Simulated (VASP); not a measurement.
# LiSnBr3 (C2/m) in VASP: single point with PBEsol

Aim: the single point of LiSnBr3 with PBEsol.

Program: VASP 6.6.1. These are calculated values, not measurements. Logs are shortened: lines on timing, memory, paths and dates and some standing lists are left out, and cuts for length are marked.

## Step 1: The cell of the first run

The typed cell holds 10 atoms: a = 8.078 Å, b = 8.078 Å, c = 8.078 Å, α = 90.00°, β = 60.00°, γ = 60.00°.

## Step 2: Single point, PBEsol (mode frozen in, largest shift 0.45 Å)

File INCAR:

```
SYSTEM = LiSnBr3
ALGO = Normal
EDIFF = 1E-6
ENCUT = 520
GGA = PS
ISIF = 2
ISMEAR = 0
KPAR = 4
LASPH = .True.
LCHARG = .True.
LREAL = .False.
LVHAR = .True.
LWAVE = .False.
NBANDS = 49
NELM = 80
PREC = Accurate
SIGMA = 0.01
```

File KPOINTS:

```
k-points
0
Gamma
  6 6 6
  0 0 0
```

File POSCAR:

```
LiSnBr3
1.0
    5.7117303292      5.7117303292      0.0000000000
    5.7117303292      0.0000000000      5.7117303292
    5.7117303292      0.0000000000     -5.7117303292
Li Sn Br
2 2 6
Direct
   -0.0453002457      0.0682288756      0.0223716157
    0.0453002457      0.4317711244      0.4776283843
    0.5000000000      0.2500000000      0.7500000000
    0.5000000000      0.7500000000      0.2500000000
    0.4973070051      0.0026929949      0.0026929949
    0.5026929949      0.4973070051      0.4973070051
    0.0000000000      0.4972904485     -0.0000165566
    0.0000000000      0.0027095515      0.5000165566
    0.4972738919      0.0027095515      0.5000165566
    0.5027261081      0.4972904485     -0.0000165566
```

Potentials or basis: VASP PAW PBE potentials, release 64 (Li_sv, Sn_d, Br).

Run with:

```bash
cat potpaw_PBE.64/Li_sv/POTCAR potpaw_PBE.64/Sn_d/POTCAR potpaw_PBE.64/Br/POTCAR > POTCAR
mpirun -np 4 vasp_std > vasp.out
```

OUTCAR:

```text
SYSTEM = LiSnBr3
   EDIFF = 1E-6
   ENCUT = 520
   GGA = PS
   ISIF = 2
   ISMEAR = 0
   LASPH = .True.
   LREAL = .False.
   NELM = 80
   PREC = Accurate

 ion  position               nearest neighbor table
   1  0.955  0.068  0.022-
   2  0.045  0.432  0.478-
   3  0.500  0.250  0.750-   5 2.86   6 2.86   8 2.86   9 2.86  10 2.86   7 2.86
   4  0.500  0.750  0.250-   5 2.86   6 2.86   7 2.86   9 2.86  10 2.86   8 2.86
   5  0.497  0.003  0.003-   3 2.86   4 2.86
   6  0.503  0.497  0.497-   3 2.86   4 2.86
   7  0.000  0.497  1.000-   3 2.86   4 2.86
   8  0.000  0.003  0.500-   4 2.86   3 2.86
   9  0.497  0.003  0.500-   3 2.86   4 2.86
  10  0.503  0.497  1.000-   3 2.86   4 2.86

  LATTYP: Found a face centered cubic cell.
 ALAT       =    11.4234606584

  Lattice vectors:

 A1 = (   5.7117303292,   5.7117303292,   0.0000000000)
 A2 = (   5.7117303292,   0.0000000000,  -5.7117303292)
 A3 = (   0.0000000000,   5.7117303292,  -5.7117303292)

Analysis of symmetry for initial positions (statically):
=====================================================================
 Subroutine PRICEL returns:
 Original cell was already a primitive cell.

 Routine SETGRP: Setting up the symmetry group for a
 face centered cubic supercell.

 Subroutine GETGRP returns: Found  4 space group operations
 (whereof  2 operations were pure point group operations)
 out of a pool of 48 trial point group operations.

The static configuration has the point symmetry C_1h.
 The point group associated with its full space group is C_2h.

Analysis of symmetry for dynamics (positions and initial velocities):
=====================================================================
 Subroutine PRICEL returns:
 Original cell was already a primitive cell.

 Routine SETGRP: Setting up the symmetry group for a
 face centered cubic supercell.

 Subroutine GETGRP returns: Found  4 space group operations
 (whereof  2 operations were pure point group operations)
 out of a pool of 48 trial point group operations.

The dynamic configuration has the point symmetry C_1h.
 The point group associated with its full space group is C_2h.

 Subroutine INISYM returns: Found  4 space group operations
 (whereof  2 operations are pure point group operations),
 and found     1 'primitive' translations

----------------------------------------------------------------------------------------

                                     Primitive cell

  volume of cell :     372.6774

  direct lattice vectors                    reciprocal lattice vectors
     5.711730329  5.711730329  0.000000000     0.000000000  0.175078294  0.000000000
     5.711730329  0.000000000  5.711730329     0.087539147 -0.087539147  0.087539147
     5.711730329  0.000000000 -5.711730329     0.087539147 -0.087539147 -0.087539147

  length of vectors
     8.077606496  8.077606496  8.077606496     0.175078294  0.151622250  0.151622250

  position of ions in fractional coordinates (direct lattice)
     0.954699754  0.068228876  0.022371616
     0.045300246  0.431771124  0.477628384
     0.500000000  0.250000000  0.750000000
     0.500000000  0.750000000  0.250000000
     0.497307005  0.002692995  0.002692995
     0.502692995  0.497307005  0.497307005
     0.000000000  0.497290449  0.999983443
     0.000000000  0.002709551  0.500016557
     0.497273892  0.002709551  0.500016557
     0.502726108  0.497290449  0.999983443

  ion indices of the primitive-cell ions
   primitive index   ion index
                 1           1
                 2           2
                 3           3
                 4           4
                 5           5
                 6           6
                 7           7
                 8           8
                 9           9
                10          10

----------------------------------------------------------------------------------------

 KPOINTS: k-points

Automatic generation of k-mesh.
 Grid dimensions read from file:
 generate k-points for:    6    6    6

 Generating k-lattice:

  Cartesian coordinates                     Fractional coordinates (reciprocal lattice)
     0.000000000  0.029179716  0.000000000     0.166666667  0.000000000  0.000000000
     0.014589858 -0.014589858  0.014589858     0.000000000  0.166666667  0.000000000
     0.014589858 -0.014589858 -0.014589858     0.000000000  0.000000000  0.166666667

  Length of vectors
     0.029179716  0.025270375  0.025270375

  Shift w.r.t. Gamma in fractional coordinates (k-lattice)
     0.000000000  0.000000000  0.000000000

 Subroutine IBZKPT returns following result:
 ===========================================

 Found     68 irreducible k-points:

 Following reciprocal coordinates:
            Coordinates               Weight
  0.000000  0.000000  0.000000      1.000000
  0.166667  0.000000  0.000000      4.000000
  0.000000 -0.166667  0.166667      2.000000
  0.333333  0.000000  0.000000      4.000000
  0.000000 -0.333333  0.333333      2.000000
  0.500000  0.000000  0.000000      2.000000
[... 16 lines left out ...]
  0.333333 -0.166667  0.000000      4.000000
  0.000000 -0.333333  0.500000      2.000000
 [... further k-points ...]
   k-points           NKPTS =     68   k-points in BZ     NKDIM =     68   number of bands    NBANDS=     49
   number of dos      NEDOS =    301   number of ions     NIONS =     10
   total plane-waves  NPLWV = 216000
   dimension x,y,z NGX =    60 NGY =   60 NGZ =   60
   dimension x,y,z NGXF=   120 NGYF=  120 NGZF=  120
   ions per type =               2   2   6
   NGX,Y,Z   is equivalent  to a cutoff of  12.35, 12.35, 12.35 a.u.
   NGXF,Y,Z  is equivalent  to a cutoff of  24.70, 24.70, 24.70 a.u.
 SYSTEM =  LiSnBr3
   PREC   = accura    normal or accurate (medium, high low for compatibility)
   ISTART =      0    job   : 0-new  1-cont  2-samecut
   ICHARG =      2    charge: 1-file 2-atom 10-const
   ISPIN  =      1    spin polarized calculation?
   LNONCOLLINEAR =      F non collinear calculations
   LSORBIT =      F    spin-orbit coupling
   LASPH  =      T    aspherical Exc in radial PAW
   ENCUT  =  520.0 eV  38.22 Ry    6.18 a.u.  15.02 15.02 15.02*2*pi/ulx,y,z
   NELM   =     80;   NELMIN=  2; NELMDL= -5     # of ELM steps
   EDIFF  = 0.1E-05   stopping-criterion for ELM
   LREAL  =      F    real-space projection
   EDIFFG = 0.1E-04   stopping-criterion for IOM
   NSW    =      0    number of steps for IOM
   IBRION =     -1    ionic relax: 0-MD 1-quasi-New 2-CG
   NFREE  =      0    steps in history (QN), initial steepest desc. (CG)
   ISIF   =      2    stress and relaxation
   ISYM   =      2    0-nonsym 1-usesym 2-fastsym
   POTIM  = 0.5000    time-step for ionic-motion
   TEBEG  =    0.0;   TEEND  =   0.0 temperature during run
   PSTRESS=    0.0 pullay stress
   NELECT =      76.0000    total number of electrons
   NUPDOWN=      -1.0000    fix difference up-down
   EMIN   =  10.00;   EMAX   =-10.00  energy-range for DOS
   EFERMI =   0.00;   METHOD = LEGACY
   ISMEAR =     0;   SIGMA  =   0.01  broadening in eV -4-tet -1-fermi 0-gaus
   EFERMI_NEDOS =   21; number of points for ismear=-14 and -15
   IALGO  =     38    algorithm
   IMIX   =      4    mixing-type and parameters
     AMIX     =   0.40;   BMIX     =  1.00
     AMIX_MAG =   1.60;   BMIX_MAG =  1.00
  volume/ion in A,a.u.               =      37.27       251.50
  Fermi-wavevector in a.u.,A,eV,Ry     =   0.963611  1.820960 12.633633  0.928546
  Thomas-Fermi vector in A             =   2.093171
   LORBIT       =      0    0 simple, 1 ext, 2 COOP (PROOUT), +10 PAW based schemes
   GGA     = PS    functional components
   LHFCALC =     F    Hartree Fock is set to
   AEXX    =    0.0000 exact exchange contribution
   IVDW    =     0    specifies the selected vdW correction
   LEPSILON=     F    determine dielectric tensor
   LRPA    =     F    only Hartree local field effects (RPA)
 non-spin polarized calculation
 Gauss-broadening in eV      SIGMA  =   0.01
  energy-cutoff  :      520.00
  volume of cell :      372.68
 maximum number of plane-waves:     10086
   NGX = 31   NGY = 31   NGZ = 31

 number of electron      75.9999989 magnetization

 Free energy of the ion-electron system (eV)
  ---------------------------------------------------
  ext. energy  EPLUGINS =         0.00000000
  ---------------------------------------------------
  free energy    TOTEN  =       -31.28723788 eV

  energy without entropy =      -31.28723788  energy(sigma->0) =      -31.28723788

 E-fermi :   2.3354     XC(G=0):  -7.1384

 val. band max:        2.2934937041   @ k =   0.0000   0.0000   0.0000
 cond. band min:       2.3883364360   @ k =   0.0000   0.0000   0.0000
 fundamental gap:      0.0948427319
 Fermi energy:         2.3353602237

 k-point     1 :       0.0000    0.0000    0.0000
  band No.  band energies     occupation
      1     -47.5617      2.00000
      2     -47.5617      2.00000
      3     -20.0996      2.00000
      4     -20.0996      2.00000
      5     -20.0853      2.00000
      6     -20.0852      2.00000
[... 41 lines left out ...]
     48       6.5501      0.00000
     49       6.5694      0.00000

 k-point     2 :       0.1667    0.0000    0.0000
  band No.  band energies     occupation
      1     -47.5617      2.00000
      2     -47.5617      2.00000
      3     -20.0996      2.00000
      4     -20.0972      2.00000
      5     -20.0877      2.00000
      6     -20.0852      2.00000
[... 41 lines left out ...]
     48       6.1568      0.00000
     49       6.2081      0.00000

 k-point     3 :       0.0000   -0.1667    0.1667
  band No.  band energies     occupation
      1     -47.5617      2.00000
      2     -47.5617      2.00000
      3     -20.0996      2.00000
      4     -20.0972      2.00000
      5     -20.0876      2.00000
      6     -20.0853      2.00000
[... 1081 lines left out ...]
     48       5.6701      0.00000
     49       5.9147      0.00000

 k-point    24 :       0.0000   -0.3333    0.5000
  band No.  band energies     occupation
      1     -47.5617      2.00000
      2     -47.5617      2.00000
      3     -20.0987      2.00000
      4     -20.0945      2.00000
      5     -20.0904      2.00000
      6     -20.0862      2.00000
[... 41 lines left out ...]
     48       5.7081      0.00000
     49       5.9094      0.00000

 [... further k-points ...]

------------------------ aborting loop because EDIFF is reached ----------------------------------------

  FORCE on cell =-STRESS in cart. coord.  units (eV):
  Direction    XX          YY          ZZ          XY          YZ          ZX
  --------------------------------------------------------------------------------------
  -------------------------------------------------------------------------------------
  Total       -0.1465264     -0.1465264     -0.1464198      0.0517116      0.0523955     -0.0523955
  in kB       -0.6299317     -0.6299317     -0.6294731      0.2223134      0.2252533     -0.2252533
  external PRESSURE =      -0.6297788 kB  Pullay stress =       0.0000000 kB

 VOLUME and BASIS-vectors are now :
 -----------------------------------------------------------------------------
  energy-cutoff  :      520.00
  volume of cell :      372.68
      direct lattice vectors                 reciprocal lattice vectors
     5.711730329  5.711730329  0.000000000     0.000000000  0.175078294  0.000000000
     5.711730329  0.000000000  5.711730329     0.087539147 -0.087539147  0.087539147
     5.711730329  0.000000000 -5.711730329     0.087539147 -0.087539147 -0.087539147

 POSITION                                       TOTAL-FORCE (eV/Angst)
 -----------------------------------------------------------------------------------
      5.97047      5.45299      0.26192         0.167463     -0.167463      0.169290
      5.45299      0.25874     -0.26192        -0.167463      0.167463     -0.169290
      8.56760      2.85587     -2.85587        -0.000000      0.000000      0.000000
      8.56760      2.85587      2.85587        -0.000000      0.000000      0.000000
      2.87125      2.84048      0.00000         0.113145     -0.113145     -0.003431
      8.55221      2.87125      0.00000        -0.113145      0.113145      0.003431
      8.55202      0.00000     -2.87125        -0.114612     -0.003431     -0.113267
      2.87144      0.00000     -2.84048         0.114612      0.003431      0.113267
      5.71173      2.84029     -2.84048        -0.003431     -0.114612      0.113267
     11.42346      2.87144     -2.87125         0.003431      0.114612     -0.113267
 -----------------------------------------------------------------------------------
    total drift:                               -0.000002     -0.000000      0.000001

  FREE ENERGIE OF THE ION-ELECTRON SYSTEM (eV)
  ---------------------------------------------------
  free  energy   TOTEN  =       -31.2872378835 eV

  energy  without entropy=      -31.2872378835  energy(sigma->0) =      -31.28723788
```

It took 8.6 min on 4 MPI ranks of Intel Xeon Platinum 8259CL at 2.50GHz (Skylake/Cascade Lake), shared host; peak memory 1.2 GiB.

Results:

* Free energy: -31.2872 eV
* Largest force: 0.291 eV/Å
* Band gap on the k mesh: 0.09 eV, direct

Forces on the atoms (eV/Å):
```
Li   0.167 -0.167  0.169
Li  -0.167  0.167 -0.169
Sn   0.000  0.000  0.000
Sn   0.000  0.000  0.000
Br   0.113 -0.113 -0.003
Br  -0.113  0.113  0.003
Br  -0.115 -0.003 -0.113
Br   0.115  0.003  0.113
Br  -0.003 -0.115  0.113
Br   0.003  0.115 -0.113
```

Caveat: the cell differs from its parent crystal (mode frozen in, largest shift 0.45 Å); the cutoff is under 1.25 times the usual one of these potentials, so pressure, stress and relaxed cells hold a basis-set (Pulay) error; the PAW data sets were made with another functional, which shifts forces and pressure a little; spin-orbit coupling is left out, which moves the levels of the heavy elements.
